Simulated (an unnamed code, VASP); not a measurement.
**Zr2SiC in two plane-wave programs**

One calculation is typed for both programs; each brings its own data sets and cutoff. How far apart do they land? The cell is invented: As first built, before any earlier steps moved the atoms: it takes the ZrC structure with some of its atoms replaced by other elements, volume scaled by an estimate. It may not be a known or stable phase. The cell is a member of a volume series, scaled by 0.94 from a relaxed one, so a pressure remains.

Program: the unnamed code. Level of theory: plane waves, with VASP 6.6.1 beside it; single point at PBE with D4. Results are calculated unless marked as measured.

### 1. The starting structure

Symmetry: R-3m, No. 166, trigonal system. Conventional cell: a = 3.252 Å, b = 3.252 Å, c = 19.619 Å, α = 90.00°, β = 90.00°, γ = 120.00°. Zr has 3 C at 2.26 Å and 3 Si at 2.75 Å nearest. Nearest to Si lie 6 Zr at 2.75 Å. Nearest to C lie 6 Zr at 2.26 Å. As first built, before any earlier steps moved the atoms: sites of the ZrC structure (space group 225) filled with other elements, volume scaled by an estimate. Farther neighbours are not listed.

Structure file:

```cif
data_structure
_symmetry_space_group_name_H-M 'R-3m:H'
_symmetry_Int_Tables_number 166
_cell_length_a 3.2521
_cell_length_b 3.2521
_cell_length_c 19.6186
_cell_angle_alpha 90.000
_cell_angle_beta 90.000
_cell_angle_gamma 120.000
_cell_volume 179.69
loop_
_atom_site_label
_atom_site_type_symbol
_atom_site_symmetry_multiplicity
_atom_site_Wyckoff_symbol
_atom_site_fract_x
_atom_site_fract_y
_atom_site_fract_z
_atom_site_occupancy
Zr1 Zr 6 c 0.66667 0.33333 0.06407 1
Si1 Si 3 b 0.33333 0.66667 0.16667 1
C1 C 3 a 0.00000 0.00000 0.00000 1
```

### 2. VASP: single point, PBE with D4

A single point gives forces, pressure and levels at one fixed geometry, so differences don't come from the geometry; what else differs is listed under the comparison.

Lines of VASP's logs that name or quote its potential files are left out.

INCAR

```
SYSTEM = Zr2SiC
PREC = Accurate
ENCUT = 520
EDIFF = 1E-06
NELM = 100
ISMEAR = -1
SIGMA = 0.05
LREAL = .FALSE.
ALGO = Normal
GGA = PE
IVDW = 13
NBANDS = 22
LORBIT = 11
LWAVE = .FALSE.
LCHARG = .FALSE.
KPAR = 2
ISIF = 2
```

POSCAR

```
Zr2SiC
1.0
    1.6260311207      0.9387894413      6.5395463733
   -1.6260311207      0.9387894413      6.5395463733
    0.0000000000     -1.8775788827      6.5395463733
Zr Si C
2 1 1
Direct
    0.7307375826      0.7307375826      0.7307375826
    0.2692624174      0.2692624174      0.2692624174
    0.5000000000      0.5000000000      0.5000000000
    0.0000000000      0.0000000000      0.0000000000
```

KPOINTS

```
Automatic mesh
0
Gamma
7 7 7
0 0 0
```

Potentials, in the order of the species: Zr_sv, Si and C (PBE family, release 64).

Command:

```bash
$ mpirun -np 2 vasp_std
```

Numbers of over 12 decimals in the logs are rounded to 6 here.

Output:

```text
[banner, memory and clock lines left out]
running    2 mpi-ranks, on    1 nodes
 distrk:  each k-point on    1 cores,    2 groups
 distr:  one band on    1 cores,    1 groups

 POSCAR found type information on POSCAR ZrSiC
 POSCAR found :  3 types and       4 ions
 LDA part: xc-table for (Slater+PW92), standard interpolation
 POSCAR, INCAR and KPOINTS ok, starting setup
 FFT: planning ... GRIDC
 FFT: planning ... GRID_SOFT
 FFT: planning ... GRID
 WAVECAR not read
 entering main loop
       N       E                     dE             d eps       ncg     rms          rms(c)
DAV:   2    -0.161235160826E+02   -0.27612E+03   -0.26288E+03  2190   0.387E+02
DAV:   3    -0.383017031351E+02   -0.22178E+02   -0.21855E+02  3442   0.871E+01
DAV:   4    -0.392608496304E+02   -0.95915E+00   -0.95769E+00  2476   0.179E+01
DAV:   5    -0.393014608423E+02   -0.40611E-01   -0.40609E-01  3000   0.297E+00    0.300E+01
DAV:   6    -0.344865459712E+02    0.48149E+01   -0.26239E+01  2158   0.268E+01    0.118E+01
DAV:   7    -0.344009564296E+02    0.85590E-01   -0.17778E+00  2600   0.861E+00    0.609E+00
DAV:   8    -0.343898272911E+02    0.11129E-01   -0.26142E-01  2402   0.298E+00    0.999E-01
DAV:   9    -0.343895091582E+02    0.31813E-03   -0.25925E-02  2752   0.889E-01    0.404E-01
DAV:  10    -0.343899122718E+02   -0.40311E-03   -0.37377E-03  2348   0.571E-01    0.714E-02
DAV:  11    -0.343898898839E+02    0.22388E-04   -0.25219E-04  2468   0.133E-01    0.325E-02
DAV:  12    -0.343898885642E+02    0.13197E-05   -0.18025E-05  2388   0.401E-02    0.126E-02
DAV:  13    -0.343898896516E+02   -0.10874E-05   -0.57869E-06  2376   0.224E-02    0.522E-03
DAV:  14    -0.343898893987E+02    0.25288E-06   -0.39969E-07  1484   0.592E-03
   1 F= -.35559936E+02 E0= -.35555325E+02  d E =-.922264E-02
```

Parts of OUTCAR (step 2):

```text
ion  position               nearest neighbor table
   1  0.731  0.731  0.731-   4 2.26   4 2.26   4 2.26   3 2.75   3 2.75   3 2.75   2 3.14   2 3.14
                             2 3.14
   2  0.269  0.269  0.269-   4 2.26   4 2.26   4 2.26   3 2.75   3 2.75   3 2.75   1 3.14   1 3.14
                             1 3.14
   3  0.500  0.500  0.500-   2 2.75   1 2.75   2 2.75   2 2.75   1 2.75   1 2.75
   4  0.000  0.000  0.000-   1 2.26   2 2.26   1 2.26   1 2.26   2 2.26   2 2.26

  LATTYP: Found a trigonal (rhomboedric) cell.
 ALAT       =     6.8037467317
 COS(alpha) =     0.8857670414

 Subroutine GETGRP returns: Found 12 space group operations
 (whereof 12 operations were pure point group operations)

The static configuration has the point symmetry D_3d.

 Found     44 irreducible k-points:

   k-points           NKPTS =     44   k-points in BZ     NKDIM =     44   number of bands    NBANDS=     22

   dimension x,y,z NGX =    54 NGY =   54 NGZ =   54
   dimension x,y,z NGXF=   108 NGYF=  108 NGZF=  108

   ENCUT  =  520.0 eV  38.22 Ry    6.18 a.u.  12.65 12.65 12.65*2*pi/ulx,y,z

   NELECT =      32.0000    total number of electrons

 k-points in reciprocal lattice and weights: Automatic mesh
   0.00000000  0.00000000  0.00000000       0.003
   0.14285714 -0.00000000  0.00000000       0.017
   0.28571429  0.00000000  0.00000000       0.017
   0.42857143 -0.00000000 -0.00000000       0.017
   0.14285714  0.14285714  0.00000000       0.017
   0.28571429  0.14285714 -0.00000000       0.035
   0.42857143  0.14285714 -0.00000000       0.035
  -0.42857143  0.14285714  0.00000000       0.035
  -0.28571429  0.14285714  0.00000000       0.035
[...]
0.42857143  0.42857143  0.42857143       0.006
  -0.42857143  0.42857143  0.42857143       0.017

 average (electrostatic) potential at core
       1 -72.8300       2 -72.8300       3 -78.9160       4 -43.7702

 E-fermi :  10.3517

 k-point     1 :       0.0000    0.0000    0.0000
  band No.  band energies     occupation
    ...
     11       4.5371      2.00000
     12       7.3619      2.00000
     13       7.3619      2.00000
     14       9.1558      2.00000
     15      10.0201      1.99737
     16      11.0605      0.00000
     17      11.0605      0.00000
     18      12.3934      0.00000
     19      12.3934      0.00000
     20      13.6881      0.00000
    ...

 k-point     2 :       0.1429   -0.0000    0.0000
  band No.  band energies     occupation
    ...
     12       7.0571      2.00000
     13       7.4907      2.00000
     14       8.7158      2.00000
     15      10.0083      1.99792
     16      10.1773      1.94069
     17      11.1447      0.00000
     18      11.4237      0.00000
     19      12.1766      0.00000
     20      13.4518      0.00000
     21      13.6618      0.00000
    ...

 k-point     3 :       0.2857    0.0000    0.0000
  band No.  band energies     occupation
    ...
     12       6.9001      2.00000
     13       7.6132      2.00000
     14       7.8155      2.00000
     15       8.6772      2.00000
     16       9.3906      2.00000
     17      10.9437      0.00001
     18      11.5262      0.00000
     19      12.8492      0.00000
     20      13.2310      0.00000
     21      13.5122      0.00000
    ...

  DFT-D4 for vdW energy calculation

  Edisp (eV):   -1.17005

  Total       4.18188     4.18188     4.75735     0.00000    -0.00000     0.00000
  in kB     111.86286   111.86285   127.25652     0.00000    -0.00000     0.00000
  external pressure =      116.99 kB  Pullay stress =        0.00 kB

  energy-cutoff  :      520.00
  volume of cell :       59.90
      direct lattice vectors                 reciprocal lattice vectors
     1.626031121  0.938789441  6.539546373     0.307497190  0.177533597  0.050971935
    -1.626031121  0.938789441  6.539546373    -0.307497190  0.177533597  0.050971935
     0.000000000 -1.877578883  6.539546373     0.000000000 -0.355067195  0.050971935

 POSITION                                       TOTAL-FORCE (eV/Angst)
 -----------------------------------------------------------------------------------
      0.00000     -0.00000     14.33608        -0.000000     -0.000000      0.504816
      0.00000     -0.00000      5.28256        -0.000000      0.000000     -0.504816
      0.00000     -0.00000      9.80932         0.000000      0.000000      0.000000
      0.00000      0.00000      0.00000        -0.000000     -0.000000     -0.000000
 -----------------------------------------------------------------------------------
    total drift:                               -0.000000      0.000000     -0.000000

  FREE ENERGIE OF THE ION-ELECTRON SYSTEM (eV)
  ---------------------------------------------------
  free  energy   TOTEN  =       -35.5599359094 eV

  energy  without entropy=      -35.5507132729  energy(sigma->0) =      -35.55532459

 total charge
# of ion       s       p       d       tot
------------------------------------------
    1        2.189   6.029   1.771   9.989
    2        2.189   6.029   1.771   9.989
    3        0.809   0.883   0.000   1.692
    4        0.895   1.535   0.000   2.430
--------------------------------------------------
tot          6.082  14.477   3.541  24.100

[... 3 further parts left out ...]
```

The scan keeps the cell's shape and the fractional positions fixed. Dispersion corrections of this kind ignore metallic screening and tend to overbind metals.

### 3. The unnamed code: single point, PBE with D4

The unnamed code runs on its default PAW (the set named soft_2) files.

The same cell, functional, mesh and smearing now go to the unnamed code, which takes its cutoff from its data sets.

input.yaml

```yaml
crystal:
  lattice:
    - [1.6260311207, 0.9387894413, 6.5395463733]
    - [-1.6260311207, 0.9387894413, 6.5395463733]
    - [0.0, -1.8775788827, 6.5395463733]
  atoms:
    - { symbol: Zr, position: [0.7307375826, 0.7307375826, 0.7307375826] }
    - { symbol: Zr, position: [0.2692624174, 0.2692624174, 0.2692624174] }
    - { symbol: Si, position: [0.5, 0.5, 0.5] }
    - { symbol: C, position: [0.0, 0.0, 0.0] }
hamiltonian:
  xc: pbe
  pseudopotentials: { kind: paw }
  dispersion: d4
kpoints:
  mp_grid: { grid: [7, 7, 7] }
scf:
  occupations: { method: fermi_dirac, width: 0.05 }
  n_extra_bands: 5
output:
  forces: true
  stress: true
  eigenvalues: true
```

Command:

```bash
$ dft run input.yaml --threads 2 --pin off --max-ram 4608MiB --backend cpu --events-out ev --progress --plain --runs-dir out
```

Output:

```text
basis.fft_grid_basis auto: the FFT boxes are laid along the combinations [[1, 0, -1], [0, 1, -1], [0, 0, 1]] of the cell's own vectors, 3.252, 3.252 and 6.804 Å long. The dense box has 24×24×48 points. Along the cell's own vectors, as sized, it would have 48×48×48, 4.00 times as many. Of the 12 symmetry operations that the crystal satisfies within crystal.symmetry.tolerance (time reversal apart; of a slab, those that [...]
scf.n_extra_bands = 5 over 16 filled bands (N_el = 32.0): the run solves 21 bands
Engine: dft, aarch64-unknown-linux-gnu
Pseudopotentials: kind: paw
Pseudopotential: Zr, paw, valence charge 12, recommended cutoff 420 eV (normal), Zr.paw
Pseudopotential: Si, paw, valence charge 4, recommended cutoff 420 eV (normal), Si.paw
Pseudopotential: C, paw, valence charge 4, recommended cutoff 420 eV (normal), C.paw
Functional definition: PBE
  parameter kappa = 0.804
  parameter beta = 0.066725
  exchange = pbe_x(kappa = kappa, mu = beta*pi^2/3)
  correlation = pbe_c(beta = beta)
Crystal: 4 atoms, lattice volume = 59.896 Å³
Basis set: ecut = 420 eV, 1203 PW (Γ), FFT grids on a1−a3, a2−a3, a3, exchange–correlation on 48×48×96 points (8 copies of the dense FFT grid, shifted against one another)
Bands: 21, of which v1, the nominal top of the filled ones, is band 16 counted from 1 (15 counted from 0)
Symmetry: 12 space group operations
Space group: R-3m (ITA 166), of the structure as read, at distance tolerance 3.9e-5 Å
k-points: 44 of 343
Non-local potential: Zr, projectors of the file, l = 0: 3, l = 1: 2, l = 2: 2, l = 3: 2
Non-local potential: Si, projectors of the file, l = 0: 2, l = 1: 2, l = 2: 2
Non-local potential: C, projectors of the file, l = 0: 2, l = 1: 2, l = 2: 1
PAW form: soft (Blöchl's): semilocal exchange-correlation on the pseudo side does not see the compensation charge
PAW one-centre angular grid: Zr, 590 points (default); XC on 64 Gauss nodes
PAW one-centre angular grid: Si, 110 points (default); XC on 64 Gauss nodes
PAW one-centre angular grid: C, 110 points (default); XC on 64 Gauss nodes
Initial density: superposition of atomic densities (neutral atoms: chi_scale 0, normalization atom), corrected by the library's trained network
Initial wavefunctions: pseudopotential atomic-orbital guess
Functional: x = pbe(κ = 0.804, μ = 0.219515), c = pbe(β = 0.066725)
SCF iter   1: F=—  HF=-9258.307100 eV  |F-HF|=—  |Δ(HF+E_count)|=         —  Δρ=3.79e-3  dr2=8.18e-3  ethr=1.77e-3  ⟨swp⟩=5.4  Hψ=4432  notcnv=0
preconditioner: auto → Kerker (q_TF=auto, 2.458 Å⁻¹)  [metal: Δε(μ)=0.047 eV  Ē_g=6.703 eV  σ=0.050 eV  W_gap=0.22  n_scr=16 (ndim 8)  ℏωp=19.2 eV  f_vac=0.000  D(μ)=1.22/eV (n_scr^D=2)]
SCF iter   2: F=—  HF=-9258.305381 eV  |F-HF|=—  |Δ(HF+E_count)|=   1.72e-3  Δρ=2.26e-3  dr2=3.03e-3  ethr=2.56e-5  ⟨swp⟩=1.1  Hψ=1289  notcnv=0
SCF iter   3: F=—  HF=-9258.304631 eV  |F-HF|=—  |Δ(HF+E_count)|=   7.49e-4  Δρ=3.76e-4  dr2=1.14e-4  ethr=9.48e-6  ⟨swp⟩=2.0  Hψ=1225  notcnv=0
SCF iter   4: F=—  HF=-9258.304607 eV  |F-HF|=—  |Δ(HF+E_count)|=   2.42e-5  Δρ=1.25e-4  dr2=1.48e-5  ethr=3.57e-7  ⟨swp⟩=2.0  Hψ=1248  notcnv=0
SCF iter   5: F=—  HF=-9258.304596 eV  |F-HF|=—  |Δ(HF+E_count)|=   1.11e-5  Δρ=3.20e-5  dr2=1.24e-6  ethr=4.62e-8  ⟨swp⟩=2.0  Hψ=1295  notcnv=0
SCF iter   6: F=-9258.304596 eV  HF=-9258.304596 eV  |F-HF|=1.64e-8  |Δ(HF+E_count)|=   1.94e-7  Δρ=6.67e-6  dr2=3.63e-8  ethr=3.13e-10  ⟨swp⟩=2.8  Hψ=3539  notcnv=0
SCF 1 converged in 6 iterations: F = -9258.304596 eV  dr2 = 3.63e-8
  greatest PAW one-centre occupation: 0.996 electrons in one spin orbital (limit 2), on the Zr atom at site 1 (counted from 0), in its partial waves of l = 0
SCF converged after 6 iterations
Free energy (F): -9258.304596 eV
Harris-Foulkes:  -9258.304596 eV  (|F-HF|=1.64e-8)
Internal energy: -9258.295376 eV  (E = F + TS)
E sigma→0 (E₀):  -9258.299986 eV
Entropy (-TS):   -0.009220 eV (-2.305 meV/atom)
Fermi energy:    14.705712 eV
--- Per-component energies (eV) ---
  E_band       = -111.974492
  E_kinetic    = 806.599529
  E_local      = -1569.429995  (includes V_loc(G=0)·N_el)
  E_nonlocal   = 211.125746
  E_hartree    = 552.353598
  E_xc         = -432.619036
  E_vxc        = -496.256719  (∫ρ·V_xc dr)
  E_paw        = -6519.181290  (= ΣΔE_a)
  E_vpaw       = -168.716890  (= ΣTr[D̂ρ^β])
  E_aug_tail   = 0.000059  (compensation charges beyond the density's cutoff)
  E_ewald      = -2305.974439
  E_disp       = -1.169548  (pairwise vdW)
  E_smearing   = -0.009220  (= −TS)
  E_closure    = 0.000000  (closes the sum)
  Σ components = -9258.304596   (vs F -9258.304596, Δ=0.00e0)
--- Forces (eV/Å), atoms counted from 1 ---
  atom   1  Zr     0.00000000    -0.00000000     0.49264250
  atom   2  Zr     0.00000000     0.00000000    -0.49264250
  atom   3  Si    -0.00000000     0.00000000     0.00000000
  atom   4  C      0.00000000     0.00000000     0.00000000
  max |Σ_I F_I| component: 1.11e-16 eV/Å
--- Stress (GPa, compression-positive) ---
       11.036541       0.000000      -0.000000
        0.000000      11.036541      -0.000000
        0.000000      -0.000000      12.545280
  P = ⅓ Tr σ = 11.5395 GPa (115.395 kbar)
--- Band table (eV; the first three rows and the last of 44) ---
  k-point 0: bands = [... 12 lower, 11.7139, 13.5101, 14.3736, 15.4147, 15.4147, 16.7456, 16.7456, 18.0398, ... 1 higher]
  k-point 1: bands = [... 12 lower, 11.8429, 13.0694, 14.3616, 14.5311, 15.4984, 15.7773, 16.5287, 17.8035, ... 1 higher]
  k-point 2: bands = [... 12 lower, 11.9654, 12.1690, 13.0308, 13.7446, 15.2965, 15.8811, 17.2020, 17.5834, ... 1 higher]
  k-point 43: bands = [... 12 lower, 11.8669, 12.7508, 14.0024, 15.1800, 15.6576, 15.9061, 16.0802, 17.6922, ... 1 higher]
```

Run time: 1.4 s. Hardware: 2 threads of Arm Neoverse V2, shared host; peak memory 0.36 GiB.

The run ends at a pressure of 11.54 GPa, with forces up to 0.49 eV/Å.

### 4. Side by side

Known differences besides the PAW data sets themselves: the cutoff is 420 eV in the unnamed code and 520 eV in VASP; VASP leaves aspherical gradient terms in its spheres out (LASPH is not set), the unnamed code keeps them. Total energies have different zeros and are not compared.

The two programs side by side:

```tsv
quantity	unnamed code	VASP	difference
pressure (GPa)	11.54	11.70	-0.16
```

Forces (eV/Å; atoms numbered as in POSCAR):

```tsv
atom	unnamed code x, y, z	VASP x, y, z
Zr1	0.000, 0.000, 0.493	0.000, 0.000, 0.505
Zr2	0.000, 0.000, -0.493	0.000, 0.000, -0.505
Si3	0.000, 0.000, 0.000	0.000, 0.000, 0.000
C4	0.000, 0.000, 0.000	0.000, 0.000, 0.000
```

The forces differ by 5.0 meV/Å r.m.s., which is 2.4 % of the r.m.s. force of 0.21 eV/Å (both taken over all components). The unnamed code's pressure holds a Pulay correction of 0.10 GPa; VASP's holds none.

### 5. The unnamed code: single point, PBE with D4

A single point gives forces, pressure and levels at one fixed geometry, so differences don't come from the geometry; what else differs is listed under the comparison. The cell compared in this pair holds 64.99 Å³, against 59.90 Å³ for the pair before.

The cell is a member of a volume series, scaled by 1.02 from a relaxed one, so a pressure remains.

input.yaml: that of step 3 with these lines changed.

```diff
@@ -2,5 +2,5 @@
   lattice:
-    - [1.6260311207, 0.9387894413, 6.5395463733]
-    - [-1.6260311207, 0.9387894413, 6.5395463733]
-    - [0.0, -1.8775788827, 6.5395463733]
+    - [1.6709096199, 0.9647000531, 6.7200380151]
+    - [-1.6709096199, 0.9647000531, 6.7200380151]
+    - [0.0, -1.9294001064, 6.7200380151]
   atoms:
```

Output:

```text
[...]
Crystal: 4 atoms, lattice volume = 64.993 Å³
Basis set: ecut = 420 eV, 1277 PW (Γ), FFT grids on a1−a3, a2−a3, a3, exchange–correlation on 48×48×96 points (8 copies of the dense FFT grid, shifted against one another)
Bands: 21, of which v1, the nominal top of the filled ones, is band 16 counted from 1 (15 counted from 0)
Symmetry: 12 space group operations
[...]
k-point 0: bands = [... 12 lower, 10.6440, 12.2072, 13.1123, 14.0913, 14.0913, 15.2896, 15.2896, 16.4679, ... 1 higher]
  k-point 1: bands = [... 12 lower, 10.7505, 11.8296, 13.1137, 13.2849, 14.1565, 14.3801, 15.0875, 16.2494, ... 1 higher]
  k-point 2: bands = [... 12 lower, 10.8436, 10.9990, 11.7971, 12.5373, 13.9453, 14.4820, 15.7644, 16.0370, ... 1 higher]
  k-point 43: bands = [... 12 lower, 10.7751, 11.4575, 12.7742, 13.8731, 14.2738, 14.5269, 14.6879, 16.1620, ... 1 higher]
[key lines of the parts left out:]
SCF converged after 6 iterations
Free energy (F): -9258.419477 eV
Fermi energy:    13.419581 eV
P = ⅓ Tr σ = -3.3235 GPa (-33.235 kbar)
```

Run time: 1.4 s. Hardware: 2 threads; peak memory 0.36 GiB; 2.7 s of CPU time.

The run ends at a pressure of -3.32 GPa, with forces up to 0.15 eV/Å.

[end of part 1 of 2]

[Lines on the potential files, build, host, timing and source positions are cut from VASP's logs without a mark.]

[Logs are printed without paths, hosts, clocks, repeated set-up lines and the standing remarks that a program may print on its own settings, such as how far it seeks lower states.]

[Hosts, paths, dates, database ids (printed as entryN), source tags and the programs' standing remarks are cut or masked in the printed files.]
